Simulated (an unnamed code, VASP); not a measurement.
# PtSe2 in two plane-wave programs

Aim: how closely do two programs agree when they are given the same cell, functional and k mesh? Of the first pair: The structure shown is the start of the unnamed-code relaxation below; VASP solves that cell, so the two are compared at the walk's first step.

Calculated with the unnamed code; plane waves, with VASP 6.6.1 beside it; r2SCAN with D3(BJ).

### 1. Set-up

The structure is trigonal, space group P-3m1 (No. 164). The conventional cell has a = 3.685 Å, b = 3.685 Å, c = 5.080 Å, α = 90.00°, β = 90.00°, γ = 120.00°. Se has 3 Pt at 2.49 Å nearest. Nearest to Pt lie 6 Se at 2.49 Å. Farther neighbours and most contacts between anions are not listed.

### 2. The unnamed code: relaxation, r2SCAN with D3(BJ)

The unnamed code runs on its default PAW (the set named soft_2) files.

The two programs are compared at the cell with which this relaxation starts, whose forces are those of its first step.

Contents of input.yaml:

```yaml
crystal:
  lattice:
    - [3.685, 0.0, 0.0]
    - [-1.8425, 3.1913036129, 0.0]
    - [0.0, 0.0, 5.08]
  atoms:
    - { symbol: Se, position: [0.3333333333, 0.6666666667, 0.0] }
    - { symbol: Pt, position: [0.0, 0.0, 0.2559055118] }
    - { symbol: Se, position: [0.6666666667, 0.3333333333, 0.5118110236] }
kpoints:
  mp_grid: { grid: [8, 8, 6] }
scf:
  occupations: { method: fixed }
  max_iter: 120
hamiltonian:
  xc: r2scan
  dispersion: d3bj
output: {}
relax:
  f_tol: 0.01
  max_steps: 40
  cell: { fix: [a, b, angles] }
```

Run with:

```console
> dft run input.yaml --threads 4 --pin off --max-ram 10240MiB --backend cpu --events-out ev --progress --plain --runs-dir out
```

Numbers of over 12 decimals in the logs are rounded to 6 here.

Output:

```text
Warning: the engine holds no damping parameters fitted to this dispersion correction and functional, so the run takes those fitted to r2scan beside the three-body term, which d3bj leaves out (hamiltonian.dispersion, under Limitations)
Engine: dft, x86_64-unknown-linux-gnu
Pseudopotentials: kind: paw
Pseudopotential: Se, paw, valence charge 16, recommended cutoff 500 eV (meta_gga), Se.paw
Pseudopotential: Pt, paw, valence charge 18, recommended cutoff 500 eV (meta_gga), Pt.paw
Functional definition: r2SCAN
  parameter k0 = 0.174
  parameter k1 = 0.065
  parameter a1 = 4.9479
  exchange = r2scan_x(k0 = k0, k1 = k1, a1 = a1)
  correlation = r2scan_c
Crystal: 3 atoms, lattice volume = 59.741 Å³
Basis set: ecut = 500 eV, 1519 PW (Γ), exchange–correlation on 108×108×160 points (64 copies of the dense FFT grid, shifted against one another)
Bands: 30, of which v1, the nominal top of the filled ones, is band 25 counted from 1 (24 counted from 0)
Symmetry: 12 space group operations
Space group: P-3m1 (ITA 164), of the structure as read, at distance tolerance 3.9e-5 Å
k-points: 50 of 384
Non-local potential: Se, projectors of the file, l = 0: 2, l = 1: 2, l = 2: 3, l = 3: 1
Non-local potential: Pt, projectors of the file, l = 0: 3, l = 1: 2, l = 2: 2, l = 3: 1
PAW form: soft (Blöchl's): semilocal exchange-correlation on the pseudo side does not see the compensation charge
PAW frozen core: Se, regenerated for the run's functional (the file was generated under x = pbe(κ = 0.804, μ = 0.219515), c = pbe(β = 0.066725))
PAW frozen core: Pt, regenerated for the run's functional (the file was generated under x = pbe(κ = 0.804, μ = 0.219515), c = pbe(β = 0.066725))
PAW one-centre angular grid: Se, 590 points (default); XC on 160 Gauss nodes
PAW one-centre angular grid: Pt, 590 points (default); XC on 160 Gauss nodes
Initial density: superposition of atomic densities (neutral atoms: chi_scale 0, normalization atom), corrected by the library's trained network
Initial wavefunctions: pseudopotential atomic-orbital guess
Functional: x = r2scan, c = r2scan; τ floored in thin density (d = 2e-4 eV/Å³)
SCF iter   1: F=—  HF=-23494.963356 eV  |F-HF|=—  |Δ(HF+E_count)|=         —  Δρ=6.83e-3  dr2=1.18e-2  dr2_τ=5.74e-2  ethr=1.77e-3  ⟨swp⟩=4.3  Hψ=5015  notcnv=0  defer=150
preconditioner: auto → Resta (q_TF=auto, 2.649 Å⁻¹)  ε∞=5.3  [insulator: Δε(μ)=0.126 eV  Ē_g=10.900 eV  n_scr=22 (ndim 8)  ℏωp=22.5 eV  f_vac=0.030  ε∞_Penn≈5.3]
SCF iter   2: F=—  HF=-23494.999708 eV  |F-HF|=—  |Δ(HF+E_count)|=   3.64e-2  Δρ=4.40e-3  dr2=5.23e-3  dr2_τ=3.37e-4  ethr=2.36e-5  ⟨swp⟩=2.0  Hψ=3110  notcnv=0  defer=150
SCF iter   3: F=—  HF=-23495.000616 eV  |F-HF|=—  |Δ(HF+E_count)|=   9.08e-4  Δρ=1.12e-3  dr2=6.41e-4  dr2_τ=5.50e-5  ethr=1.05e-5  ⟨swp⟩=2.0  Hψ=1712  notcnv=0  defer=150
SCF iter   4: F=—  HF=-23495.000694 eV  |F-HF|=—  |Δ(HF+E_count)|=   7.75e-5  Δρ=2.98e-4  dr2=5.44e-5  dr2_τ=1.15e-5  ethr=1.28e-6  ⟨swp⟩=2.0  Hψ=2100  notcnv=0  defer=150
SCF iter   5: F=—  HF=-23495.000710 eV  |F-HF|=—  |Δ(HF+E_count)|=   1.61e-5  Δρ=1.62e-4  dr2=1.63e-5  dr2_τ=2.02e-6  ethr=1.09e-7  ⟨swp⟩=2.0  Hψ=1994  notcnv=0  defer=52
SCF iter   6: F=—  HF=-23495.000709 eV  |F-HF|=—  |Δ(HF+E_count)|=   8.74e-7  Δρ=3.05e-5  dr2=6.10e-7  dr2_τ=4.87e-8  ethr=3.26e-8  ⟨swp⟩=3.0  Hψ=2544  notcnv=0  defer=62
SCF iter   7: F=-23495.000709 eV  HF=-23495.000709 eV  |F-HF|=6.81e-9  |Δ(HF+E_count)|=   3.20e-7  Δρ=8.19e-6  dr2=3.52e-8  dr2_τ=2.49e-9  ethr=2.00e-10  ⟨swp⟩=4.2  Hψ=5459  notcnv=0
SCF 1 converged in 7 iterations: F = -23495.000709 eV  dr2 = 3.52e-8
  greatest PAW one-centre occupation: 1.000 electrons in one spin orbital (limit 2), on the Pt atom at site 1 (counted from 0), in its partial waves of l = 0
relax step   1: F+E_penalty+E_count = -23495.00070925 eV  Δ(F+E_penalty+E_count) = +0.000e0 eV  max|allowed force component| = 1.242e-1 eV/Å  Δτ_max = 0.0000 Å  P = +4.100 GPa  Ω = 59.741 Å³  fix = [a, b, alpha, beta, gamma]  reactions: a +4.805, b +4.805 GPa  (7 SCF iters, dr2 threshold 1.00e-7 eV, accepted)
[...]
relax step   4: F+E_penalty+E_count = -23495.02125343 eV  Δ(F+E_penalty+E_count) = -3.651e-4 eV  max|allowed force component| = 3.360e-3 eV/Å  Δτ_max = 0.0016 Å  P = +1.351 GPa  Ω = 63.365 Å³  energy of the carried Pulay correction = -5.332e-4 eV  fix = [a, b, alpha, beta, gamma]  reactions: a +2.005, b +2.005 GPa  (4 SCF iters, dr2 threshold 3.00e-7 eV, accepted)
[...]
relax step   5: F+E_penalty+E_count = -23495.02194030 eV  Δ(F+E_penalty+E_count) = -6.869e-4 eV  max|allowed force component| = 3.438e-3 eV/Å  Δτ_max = 0.0000 Å  P = +1.357 GPa  Ω = 63.365 Å³  fix = [a, b, alpha, beta, gamma]  reactions: a +2.007, b +2.007 GPa  stress off target by 5.78e-2 GPa on what of the cell is left free  SCF on the basis re-selected at this cell (its energy is not comparable with the rows above)  (7 SCF iters)
[...]
relax step   6: F+E_penalty+E_count = -23495.02193953 eV  Δ(F+E_penalty+E_count) = +7.674e-7 eV  max|allowed force component| = 3.390e-4 eV/Å  Δτ_max = 0.0013 Å  P = +1.298 GPa  Ω = 63.456 Å³  energy of the carried Pulay correction = -1.328e-5 eV  fix = [a, b, alpha, beta, gamma]  reactions: a +1.946, b +1.946 GPa  (5 SCF iters, dr2 threshold 8.34e-9 eV, accepted)
[...]
relax step   7: F+E_penalty+E_count = -23495.02195190 eV  Δ(F+E_penalty+E_count) = -1.237e-5 eV  max|allowed force component| = 3.597e-4 eV/Å  Δτ_max = 0.0000 Å  P = +1.298 GPa  Ω = 63.456 Å³  fix = [a, b, alpha, beta, gamma]  reactions: a +1.946, b +1.946 GPa  stress off target by 1.85e-3 GPa on what of the cell is left free  SCF on the basis re-selected at this cell (its energy is not comparable with the rows above)  (5 SCF iters)
basis re-selected at this cell: Δ(F+E_penalty+E_count) = -1.237e-5 eV, ΔP = +0.000 GPa vs the last step (what re-selecting the basis moved, of the pressure what is left beyond the Pulay correction that the steps carried, after the strain that the cell walked since its last selection, with what the two solves' SCF thresholds leave and, on support functions, any second-order correction that the steps lacked; it is no m [...]
SCF converged after 5 iterations
Free energy (F): -23495.021952 eV
Harris-Foulkes:  -23495.021952 eV  (|F-HF|=7.28e-12)
Internal energy: -23495.021952 eV  (E = F + TS)
E sigma→0 (E₀):  -23495.021952 eV
Fermi energy:    12.326205 eV
--- Per-component energies (eV) ---
  E_band       = -1041.309752
  E_kinetic    = 875.197975
  E_local      = -7122.114894  (includes V_loc(G=0)·N_el)
  E_nonlocal   = -988.017567
  E_hartree    = 3298.875273
  E_xc         = -447.202232
  E_vxc        = -549.941853  (∫ρ·V_xc dr)
  E_paw        = -13330.953957  (= ΣΔE_a)
  E_vpaw       = 113.775751  (= ΣTr[D̂ρ^β])
  E_aug_tail   = -0.000270  (compensation charges beyond the density's cutoff)
  E_vtau       = 32.040470  (kinetic-family band-sum trace: ∫τ·v_τ [+ j·A + Jᵃ·Aᵃ] dr)
  E_ewald      = -5776.403183
  E_disp       = -0.642061  (pairwise vdW)
  E_core_change = -3.761035  (= ΣΔE_core)
  E_smearing   = -0.000000  (= −TS)
  E_closure    = 0.000000  (closes the sum)
  Σ components = -23495.021952   (vs F -23495.021952, Δ=0.00e0)
--- Forces (eV/Å), atoms counted from 1 ---
  atom   1  Se    -0.00000000    -0.00000000     0.00035973
  atom   2  Pt     0.00000000     0.00000000     0.00000000
  atom   3  Se     0.00000000     0.00000000    -0.00035973
  max |Σ_I F_I| component: 1.16e-18 eV/Å
--- Stress (GPa, compression-positive) ---
        1.946454      -0.000000       0.000000
       -0.000000       1.946454       0.000000
        0.000000       0.000000       0.001849
  P = ⅓ Tr σ = 1.2983 GPa (12.983 kbar)
--- Relaxed structure (5 steps of the walk, 5 accepted, 2 SCFs on fresh bases) ---
  F+E_penalty+E_count = -23495.02195190 eV   max|allowed force component| = 3.597e-4 eV/Å   (the final SCF, on the basis selected at the relaxed cell)
  cell:  # Å, volume = 63.4560 Å³
    - [3.685000, 0, 0]
    - [-1.842500, 3.191304, 0]
    - [0, 0, 5.395938]
  atoms:
    - { symbol: Se, position: [0.333333, 0.666667, 0.011249] }
    - { symbol: Pt, position: [0, 0, 0.2559055118] }
    - { symbol: Se, position: [0.666667, 0.333333, 0.500562] }
```

The job ended after 15 s (4 threads of AMD EPYC 7B13 (Zen 3), shared host; peak memory 0.64 GiB).

The column dr2 measures how far the density is from self-consistency, as an energy; F and HF (Harris–Foulkes) agree once it is small.

### 3. VASP: single point, r2SCAN with D3(BJ), start cell, pair 1

The same cell, functional and mesh now go to VASP, with its own data sets.

Lines of VASP's logs that name or quote its potential files are left out.

Contents of INCAR:

```
SYSTEM = PtSe2
PREC = Accurate
ENCUT = 440
EDIFF = 1E-06
NELM = 120
ISMEAR = 0
SIGMA = 0.01
LREAL = .FALSE.
ALGO = Normal
METAGGA = R2SCAN
IVDW = 12
VDW_S6 = 1
VDW_S8 = 0.78981345
VDW_A1 = 0.49484001
VDW_A2 = 5.73083694
LASPH = .TRUE.
NBANDS = 17
LORBIT = 11
LWAVE = .FALSE.
LCHARG = .FALSE.
ISIF = 2
GGA_COMPAT = .FALSE.
LMIXTAU = .TRUE.
KPAR = 2
```

Contents of POSCAR:

```
PtSe2
1.0
    3.6850000000      0.0000000000      0.0000000000
   -1.8425000000      3.1913040000      0.0000000000
    0.0000000000      0.0000000000      5.0800000000
Se Pt
2 1
Direct
    0.3333333333      0.6666666667      0.0000000000
    0.6666666667      0.3333333333      0.5118110236
    0.0000000000      0.0000000000      0.2559055118
```

Contents of KPOINTS:

```
Automatic mesh
0
Gamma
8 8 6
0 0 0
```

Potentials, in the order of the species: Se and Pt (PBE family, release 64).

Run with:

```console
> mpirun -np 2 vasp_std
```

Output:

```text
[banner, memory and clock lines left out]
running    2 mpi-ranks, on    1 nodes
 distrk:  each k-point on    1 cores,    2 groups
 distr:  one band on    1 cores,    1 groups

 POSCAR found type information on POSCAR SePt
 POSCAR found :  2 types and       3 ions
|                                                                             |
|               ----> ADVICE to this user running VASP <----                  |
|                                                                             |
|     You enforced a specific xc type in the INCAR file but a different       |
|     [... a line on the potential file left out ...]
|     I HOPE YOU KNOW WHAT YOU ARE DOING!                                     |
|                                                                             |

 LDA part: xc-table for (None), standard interpolation
 POSCAR, INCAR and KPOINTS ok, starting setup
 FFT: planning ... GRIDC
 FFT: planning ... GRID_SOFT
 FFT: planning ... GRID
 WAVECAR not read
 entering main loop
       N       E                     dE             d eps       ncg     rms          rms(c)
DAV:   1     0.284993034016E+02    0.28499E+02   -0.97498E+03  1700   0.104E+03
DAV:   2    -0.833929017984E+02   -0.11189E+03   -0.10913E+03  2165   0.209E+02
DAV:   3    -0.874175788520E+02   -0.40247E+01   -0.40072E+01  2096   0.410E+01
DAV:   4    -0.874422817743E+02   -0.24703E-01   -0.24698E-01  2186   0.350E+00
DAV:   5    -0.874425536802E+02   -0.27191E-03   -0.27190E-03  2152   0.350E-01    0.137E+01
DAV:   6    -0.822140066119E+02    0.52285E+01   -0.74645E+00  1796   0.264E+01    0.968E+00
DAV:   7    -0.813256340888E+02    0.88837E+00   -0.14308E+00  1710   0.120E+01    0.453E+00
DAV:   8    -0.813325952640E+02   -0.69612E-02   -0.19316E-01  1880   0.308E+00    0.113E+00
DAV:   9    -0.813945581143E+02   -0.61963E-01   -0.73121E-02  1740   0.234E+00    0.206E-01
DAV:  10    -0.813980159914E+02   -0.34579E-02   -0.94791E-03  1896   0.733E-01    0.143E-01
DAV:  11    -0.813991896983E+02   -0.11737E-02   -0.15234E-03  1969   0.304E-01    0.944E-02
DAV:  12    -0.813990489689E+02    0.14073E-03   -0.72547E-04  1751   0.239E-01    0.334E-02
DAV:  13    -0.813994556559E+02   -0.40669E-03   -0.19960E-04  1739   0.143E-01    0.933E-03
DAV:  14    -0.813994747159E+02   -0.19060E-04   -0.34402E-05  1813   0.413E-02    0.798E-03
DAV:  15    -0.813994925475E+02   -0.17832E-04   -0.81979E-06  1833   0.299E-02    0.261E-03
DAV:  16    -0.813994925366E+02    0.10869E-07   -0.59299E-07  1045   0.772E-03
   1 F= -.82083439E+02 E0= -.82083407E+02  d E =-.642810E-04
```

Hardware: 2 MPI ranks of Intel Xeon 6975P-C (Granite Rapids), shared host.

(Continued in part 2 of 2.)

[Lines on the potential files, build, host, timing and source positions are cut from VASP's logs without a mark.]

[Logs are printed without paths, hosts, clocks, repeated set-up lines and the standing remarks that a program may print on its own settings, such as how far it seeks lower states.]

[Hosts, paths, dates, database ids (printed as entryN), source tags and the programs' standing remarks are cut or masked in the printed files.]

[VASP runs that did not converge can be left out without a line of their own.]
